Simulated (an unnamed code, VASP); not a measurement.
# Cross-check of Si8H (H-terminated Si(111)) between VASP and the unnamed code, part 2 of 3

Aim: how closely do two programs agree when they are given the same cell, functional and k mesh?  The structure shown is the end of the VASP relaxation below.

VASP 6.6.1 and the unnamed code.

So far: Starting point; VASP: relaxation, PBE.

### Step 3. The unnamed code: single point, PBE

Level of this step: the unnamed code beside VASP: Kohn-Sham DFT, plane waves, PBE (unnamed code).

The unnamed code runs on its default PAW (the set named soft_2) files.

The same cell, functional, mesh and smearing now go to the unnamed code, which takes its cutoff from its data sets.

input.yaml

```yaml
crystal:
  lattice:
    - [3.86694683, 0.0, 0.0]
    - [1.93347342, 3.34887419, 0.0]
    - [0.0, 0.0, 41.83077928]
  atoms:
    - { symbol: Si, position: [0.33333333, 0.33333333, 0.22709277] }
    - { symbol: Si, position: [0.66666667, 0.66666667, 0.24526637] }
    - { symbol: Si, position: [0.66666667, 0.66666667, 0.30180938] }
    - { symbol: Si, position: [0.0, 0.0, 0.32075358] }
    - { symbol: Si, position: [0.0, 0.0, 0.37731467] }
    - { symbol: Si, position: [0.33333333, 0.33333333, 0.3962319] }
    - { symbol: Si, position: [0.33333333, 0.33333333, 0.45290017] }
    - { symbol: Si, position: [0.66666667, 0.66666667, 0.47176873] }
    - { symbol: Si, position: [0.66666667, 0.66666667, 0.52823127] }
    - { symbol: Si, position: [0.0, 0.0, 0.54709983] }
    - { symbol: Si, position: [0.0, 0.0, 0.6037681] }
    - { symbol: Si, position: [0.33333333, 0.33333333, 0.62268533] }
    - { symbol: Si, position: [0.33333333, 0.33333333, 0.67924642] }
    - { symbol: Si, position: [0.66666667, 0.66666667, 0.69819062] }
    - { symbol: Si, position: [0.66666667, 0.66666667, 0.75473363] }
    - { symbol: Si, position: [0.0, 0.0, 0.77290723] }
    - { symbol: H, position: [0.33333333, 0.33333333, 0.19108953] }
    - { symbol: H, position: [0.0, 0.0, 0.80891047] }
hamiltonian:
  xc: pbe
  pseudopotentials: { kind: paw }
kpoints:
  mp_grid: { grid: [9, 9, 1] }
scf:
  occupations: { method: gaussian, width: 0.03 }
  n_extra_bands: 8
efield:
  axis: 3
  dipole_correction: true
  ramp_width: 0.04
output:
  forces: true
  eigenvalues: true
```

On the command line:

```
dft run input.yaml --threads 8 --pin off --max-ram 18432MiB --backend cpu --events-out ev --progress --plain --runs-dir out
```

Numbers of over 12 decimals in the logs are rounded to 6 here.

Log:

```text
scf.n_extra_bands = 8 over 33 filled bands (N_el = 66.0): the run solves 41 bands
Engine: dft, aarch64-unknown-linux-gnu
Pseudopotentials: kind: paw
Pseudopotential: Si, paw, valence charge 4, recommended cutoff 420 eV (normal), Si.paw
Pseudopotential: H, paw, valence charge 1, recommended cutoff 420 eV (normal), H.paw
Functional definition: PBE
  parameter kappa = 0.804
  parameter beta = 0.066725
  exchange = pbe_x(kappa = kappa, mu = beta*pi^2/3)
  correlation = pbe_c(beta = beta)
Crystal: 18 atoms, lattice volume = 541.705 Å³
Basis set: ecut = 420 eV, 10675 PW (Γ), exchange–correlation on 54×54×576 points (8 copies of the dense FFT grid, shifted against one another)
Bands: 41, of which v1, the nominal top of the filled ones, is band 33 counted from 1 (32 counted from 0)
Symmetry: 6 space group operations
k-points: 12 of 81 (time reversal used)
Non-local potential: Si, projectors of the file, l = 0: 2, l = 1: 2, l = 2: 2
Non-local potential: H, projectors of the file, l = 0: 2, l = 1: 1
PAW form: soft (Blöchl's): semilocal exchange-correlation on the pseudo side does not see the compensation charge
PAW one-centre angular grid: Si, 110 points (default); XC on 64 Gauss nodes
PAW one-centre angular grid: H, 110 points (default); XC on 64 Gauss nodes
Initial density: superposition of atomic densities (neutral atoms: chi_scale 0, normalization atom), corrected by the library's trained network
Initial wavefunctions: pseudopotential atomic-orbital guess
Functional: x = pbe(κ = 0.804, μ = 0.219515), c = pbe(β = 0.066725)
SCF iter   1: F=—  HF=-10204.545844 eV  |F-HF|=—  |Δ(HF+E_count)|=         —  Δρ=1.71e-3  dr2=1.64e-1  ethr=1.77e-3  p=0.000 e·Å  D=1.21e-14 V/Å  ΔV_dip=-0.00 eV  dr2_dipole=1.21e-9  V_vac-E_F(+/−)=3.85/3.85 eV  ⟨swp⟩=11.5  Hψ=3118  notcnv=0
efield: sawtooth ramp at fractional position 0.9800 (placed from the atoms, in the widest stretch of the axis that holds none; the zero of the levels goes with the place), width 0.0400; the density the first Hamiltonian is built on has a dipole p = 0.000 e·Å; the dipole correction subtracts the counter field D = 1.21e-14 V/Å, which shifts the + side's vacuum level by -0.00 eV against the − side's; the planar-averaged density in the ramp window peaks in size at 2.3e-6 e/Å³
preconditioner: auto → Resta (q_TF=auto, 1.921 Å⁻¹)  ε∞=4.3  [insulator: Δε(μ)=0.778 eV  Ē_g=7.187 eV  σ=0.030 eV  W_gap=1.00  n_scr=54 (ndim 8)  ℏωp=13.0 eV  f_vac=0.349  D(μ)=0.00/eV (n_scr^D=0)  ε∞_Penn≈4.3  vacuum switching on, ρ_ref=3.7e-3 e/Å³]
SCF iter   2: F=—  HF=-10204.526925 eV  |F-HF|=—  |Δ(HF+E_count)|=   1.89e-2  Δρ=6.33e-4  dr2=9.30e-3  ethr=2.48e-4  p=0.000 e·Å  D=3.41e-6 V/Å  ΔV_dip=-0.00 eV  dr2_dipole=4.25e-9  V_vac-E_F(+/−)=4.27/4.27 eV  ⟨swp⟩=3.7  Hψ=787  notcnv=0  defer=35
SCF iter   3: F=—  HF=-10204.527154 eV  |F-HF|=—  |Δ(HF+E_count)|=   2.29e-4  Δρ=3.59e-4  dr2=1.55e-3  ethr=1.41e-5  p=-0.000 e·Å  D=-2.27e-6 V/Å  ΔV_dip=0.00 eV  dr2_dipole=1.88e-9  V_vac-E_F(+/−)=4.24/4.24 eV  ⟨swp⟩=2.4  Hψ=744  notcnv=0  defer=35
SCF iter   4: F=—  HF=-10204.527341 eV  |F-HF|=—  |Δ(HF+E_count)|=   1.87e-4  Δρ=1.85e-4  dr2=5.31e-4  ethr=2.35e-6  p=0.000 e·Å  D=2.62e-6 V/Å  ΔV_dip=-0.00 eV  dr2_dipole=1.52e-9  V_vac-E_F(+/−)=4.27/4.27 eV  ⟨swp⟩=2.2  Hψ=750  notcnv=0  defer=35
SCF iter   5: F=—  HF=-10204.527423 eV  |F-HF|=—  |Δ(HF+E_count)|=   8.20e-5  Δρ=5.58e-5  dr2=8.32e-5  ethr=8.05e-7  p=-0.000 e·Å  D=-3.79e-6 V/Å  ΔV_dip=0.00 eV  dr2_dipole=3.48e-9  V_vac-E_F(+/−)=4.29/4.29 eV  ⟨swp⟩=2.2  Hψ=720  notcnv=0  defer=35
SCF iter   6: F=—  HF=-10204.527428 eV  |F-HF|=—  |Δ(HF+E_count)|=   4.98e-6  Δρ=2.15e-5  dr2=7.35e-6  ethr=1.26e-7  p=0.000 e·Å  D=2.57e-6 V/Å  ΔV_dip=-0.00 eV  dr2_dipole=1.64e-9  V_vac-E_F(+/−)=4.30/4.30 eV  ⟨swp⟩=2.1  Hψ=776  notcnv=0  defer=35
SCF iter   7: F=—  HF=-10204.527430 eV  |F-HF|=—  |Δ(HF+E_count)|=   1.45e-6  Δρ=6.76e-6  dr2=1.28e-6  ethr=1.11e-8  p=-0.000 e·Å  D=-9.70e-6 V/Å  ΔV_dip=0.00 eV  dr2_dipole=2.46e-8  V_vac-E_F(+/−)=4.31/4.31 eV  ⟨swp⟩=2.3  Hψ=859  notcnv=0  defer=35
SCF iter   8: F=—  HF=-10204.527429 eV  |F-HF|=—  |Δ(HF+E_count)|=   1.59e-7  Δρ=2.76e-6  dr2=1.93e-7  ethr=1.95e-9  p=0.000 e·Å  D=9.42e-6 V/Å  ΔV_dip=-0.00 eV  dr2_dipole=2.28e-8  V_vac-E_F(+/−)=4.31/4.31 eV  ⟨swp⟩=2.0  Hψ=680  notcnv=0  defer=35
SCF iter   9: F=-10204.527429 eV  HF=-10204.527429 eV  |F-HF|=7.31e-8  |Δ(HF+E_count)|=   1.97e-8  Δρ=1.03e-6  dr2=5.06e-8  ethr=1.52e-10  p=-0.000 e·Å  D=-1.15e-5 V/Å  ΔV_dip=0.00 eV  dr2_dipole=3.30e-8  V_vac-E_F(+/−)=4.31/4.31 eV  ⟨swp⟩=17.3  Hψ=2630  notcnv=0
SCF 1 converged in 9 iterations: F = -10204.527429 eV  dr2 = 5.06e-8
  greatest PAW one-centre occupation: 0.633 electrons in one spin orbital (limit 2), on the Si atom at site 7 (counted from 0), in its partial waves of l = 0
SCF converged after 9 iterations
Free energy (F): -10204.527429 eV
Harris-Foulkes:  -10204.527429 eV  (|F-HF|=7.31e-8)
Internal energy: -10204.527429 eV  (E = F + TS)
E sigma→0 (E₀):  -10204.527429 eV
Fermi energy:    2.200820 eV
Dipole field:    D = 0.000137 V/Å  (p = 0.000410 e·Å, saw-weighted, corrected)
Work function:   Φ+ = 4.3058 eV   Φ− = 4.3115 eV
Levels:          The Fermi level and band energies are counted from a zero that moves with the ramp; work functions are not
--- Per-component energies (eV) ---
  E_band       = -208.083671
  E_kinetic    = 668.040661
  E_local      = -31028.354910  (includes V_loc(G=0)·N_el)
  E_nonlocal   = 417.351374
  E_hartree    = 15271.699291
  E_xc         = -898.393579
  E_vxc        = -767.571830  (∫ρ·V_xc dr)
  E_paw        = -8205.570542  (= ΣΔE_a)
  E_vpaw       = -40.935423  (= ΣTr[D̂ρ^β])
  E_aug_tail   = -0.002340  (compensation charges beyond the density's cutoff)
  E_efield     = 0.000000  (sawtooth field / dipole correction)
  E_vefield    = 0.000000  (∫n·V_field dr)
  E_ewald      = 13570.702615
  E_smearing   = -0.000000  (= −TS)
  E_closure    = 0.000000  (closes the sum)
  Σ components = -10204.527429   (vs F -10204.527429, Δ=0.00e0)
--- Forces (eV/Å), atoms counted from 1 ---
  atom   1  Si    -0.00000000     0.00000000    -0.02740239
  atom   2  Si     0.00000000    -0.00000000     0.01067489
  atom   3  Si     0.00000000     0.00000000     0.01450019
  atom   4  Si     0.00000000    -0.00000000    -0.02558226
  atom   5  Si    -0.00000000     0.00000000     0.02436928
  atom   6  Si     0.00000000     0.00000000     0.00489107
  atom   7  Si    -0.00000000     0.00000000    -0.02462355
  atom   8  Si     0.00000000    -0.00000000    -0.04918885
  atom   9  Si    -0.00000000     0.00000000     0.04917602
  atom  10  Si     0.00000000    -0.00000000     0.02459936
  atom  11  Si    -0.00000000     0.00000000    -0.00489022
  atom  12  Si    -0.00000000    -0.00000000    -0.02440248
  atom  13  Si    -0.00000000     0.00000000     0.02559752
  atom  14  Si     0.00000000    -0.00000000    -0.01453429
  atom  15  Si    -0.00000000     0.00000000    -0.01065393
  atom  16  Si     0.00000000    -0.00000000     0.02738038
  atom  17  H      0.00000000    -0.00000000     0.01638111
  atom  18  H      0.00000000     0.00000000    -0.01637757
  max |Σ_I F_I| component: 8.57e-5 eV/Å
--- Band table (eV; the first three rows and the last of 12) ---
  k-point 0: bands = [... 29 lower, 1.6704, 1.6704, 1.8096, 1.8096, 3.3443, 3.4182, 3.5326, 3.7016, ... 4 higher]
  k-point 1: bands = [... 29 lower, 1.2728, 1.4116, 1.4947, 1.6466, 3.9845, 4.0207, 4.0775, 4.1409, ... 4 higher]
  k-point 2: bands = [... 29 lower, 0.8261, 1.0622, 1.0743, 1.2449, 3.2369, 3.4493, 3.5750, 3.7658, ... 4 higher]
  k-point 11: bands = [... 29 lower, -0.5225, -0.3446, -0.3446, -0.3020, 3.6419, 3.6419, 3.6895, 4.2085, ... 4 higher]
```

Wall time 9.8 s (8 threads of Arm Neoverse N1, shared host); peak memory 1.2 GiB; 74 s of CPU time.

The column dr2 measures how far the density is from self-consistency, as an energy; F and HF (Harris–Foulkes) agree once it is small.

### Step 4. Side by side

Known differences besides the PAW data sets themselves: the cutoff is 420 eV in the unnamed code and 320 eV in VASP (PREC = Normal, projectors in real space); VASP leaves aspherical gradient terms in its spheres out (LASPH is not set), the unnamed code keeps them. Total energies have different zeros and are not compared.

Compared:

```csv
quantity,unnamed code,VASP,difference
gap on the k mesh (eV),0.784,0.788,-0.004
```

At this near-relaxed geometry the largest component of a force difference is 39 meV/Å.

### Step 5. Further runs

The difference is large enough to ask for its cause, so further runs change the set-up of one program at a time, as the table lists.

```csv
run,r.m.s. force difference (meV/Å)
as above,13
The unnamed code's larger PAW set (cutoff 1000 eV),14
norm-conserving potentials (cutoff 980 eV),13
```

### Step 6. The unnamed code: band structure, PBE

Levels along a path test the potential and the projectors away from the mesh points.

input.yaml

```yaml
crystal:
  lattice:
    - [3.8669468309, 0.0, 0.0]
    - [1.9334734154, 3.3488741906, 0.0]
    - [0.0, 0.0, 41.8307792788]
  atoms:
    - { symbol: Si, position: [0.33333333, 0.33333333, 0.2270927694] }
    - { symbol: Si, position: [0.66666667, 0.66666667, 0.2452663657] }
    - { symbol: Si, position: [0.66666667, 0.66666667, 0.3018093845] }
    - { symbol: Si, position: [0.0, 0.0, 0.3207535786] }
    - { symbol: Si, position: [0.0, 0.0, 0.3773146722] }
    - { symbol: Si, position: [0.33333333, 0.33333333, 0.3962319028] }
    - { symbol: Si, position: [0.33333333, 0.33333333, 0.4529001713] }
    - { symbol: Si, position: [0.66666667, 0.66666667, 0.4717687324] }
    - { symbol: Si, position: [0.66666667, 0.66666667, 0.5282312676] }
    - { symbol: Si, position: [0.0, 0.0, 0.5470998287] }
    - { symbol: Si, position: [0.0, 0.0, 0.6037680972] }
    - { symbol: Si, position: [0.33333333, 0.33333333, 0.6226853278] }
    - { symbol: Si, position: [0.33333333, 0.33333333, 0.6792464214] }
    - { symbol: Si, position: [0.66666667, 0.66666667, 0.6981906155] }
    - { symbol: Si, position: [0.66666667, 0.66666667, 0.7547336343] }
    - { symbol: Si, position: [0.0, 0.0, 0.7729072306] }
    - { symbol: H, position: [0.33333333, 0.33333333, 0.1910895329] }
    - { symbol: H, position: [0.0, 0.0, 0.8089104671] }
hamiltonian:
  xc: pbe
  pseudopotentials: { kind: paw }
kpoints:
  mp_grid: { grid: [9, 9, 1] }
  band_path:
    path:
      - [0.0, 0.0, 0.0]
      - [0.0, -0.03846, 0.0]
      - [0.0, -0.07692, 0.0]
      - [0.0, -0.15385, 0.0]
      - [0.0, -0.19231, 0.0]
      - [0.0, -0.26923, 0.0]
      - [0.0, -0.30769, 0.0]
      - [0.0, -0.34615, 0.0]
      - [0.0, -0.42308, 0.0]
      - [0.0, -0.46154, 0.0]
      - [0.0, -0.5, 0.0]
      - [0.02564, -0.48718, 0.0]
      - [0.05128, -0.47436, 0.0]
      - [0.10256, -0.44872, 0.0]
      - [0.12821, -0.4359, 0.0]
      - [0.17949, -0.41026, 0.0]
      - [0.20513, -0.39744, 0.0]
      - [0.25641, -0.37179, 0.0]
      - [0.28205, -0.35897, 0.0]
      - [0.30769, -0.34615, 0.0]
      - [0.33333, -0.33333, 0.0]
      - [0.30769, -0.30769, 0.0]
      - [0.25641, -0.25641, 0.0]
      - [0.23077, -0.23077, 0.0]
      - [0.20513, -0.20513, 0.0]
      - [0.15385, -0.15385, 0.0]
      - [0.12821, -0.12821, 0.0]
      - [0.07692, -0.07692, 0.0]
      - [0.05128, -0.05128, 0.0]
      - [0.0, 0.0, 0.0]
    npoints: 1
scf:
  occupations: { method: gaussian, width: 0.03 }
  n_extra_bands: 15
efield:
  axis: 3
  dipole_correction: true
  ramp_width: 0.04
output:
  forces: true
  eigenvalues: true
```

Log:

```text
[...]
Crystal: 18 atoms, lattice volume = 541.705 Å³
Basis set: ecut = 420 eV, 10675 PW (Γ), exchange–correlation on 54×54×576 points (8 copies of the dense FFT grid, shifted against one another)
Bands: 48, of which v1, the nominal top of the filled ones, is band 33 counted from 1 (32 counted from 0)
Symmetry: 6 space group operations
[...]
k-point 0: bands = [... 29 lower, 1.6704, 1.6704, 1.8097, 1.8097, 3.3443, 3.4182, 3.5326, 3.7016, ... 11 higher]
  k-point 1: bands = [... 29 lower, 1.2728, 1.4117, 1.4948, 1.6466, 3.9845, 4.0207, 4.0775, 4.1409, ... 11 higher]
  k-point 2: bands = [... 29 lower, 0.8261, 1.0622, 1.0743, 1.2449, 3.2369, 3.4493, 3.5750, 3.7658, ... 11 higher]
  k-point 11: bands = [... 29 lower, -0.5225, -0.3446, -0.3446, -0.3020, 3.6419, 3.6419, 3.6895, 4.2085, ... 11 higher]
[key lines of the parts left out:]
SCF converged after 9 iterations
Free energy (F): -10204.527429 eV
Fermi energy:    2.200836 eV
Dipole field:    D = 0.000017 V/Å  (p = 0.000050 e·Å, saw-weighted, corrected)
Work function:   Φ+ = 4.3084 eV   Φ− = 4.3091 eV
```

Run time: 22 s. Hardware: 8 threads; peak memory 1.7 GiB; 2.9 min of CPU time.

(Continued in part 3 of 3.)

[Lines on the potential files, build, host, timing and source positions are cut from VASP's logs without a mark.]

[Logs are printed without paths, hosts, clocks, repeated set-up lines and the standing remarks that a program may print on its own settings, such as how far it seeks lower states.]

[Hosts, paths, dates, database ids (printed as entryN), source tags and the programs' standing remarks are cut or masked in the printed files.]
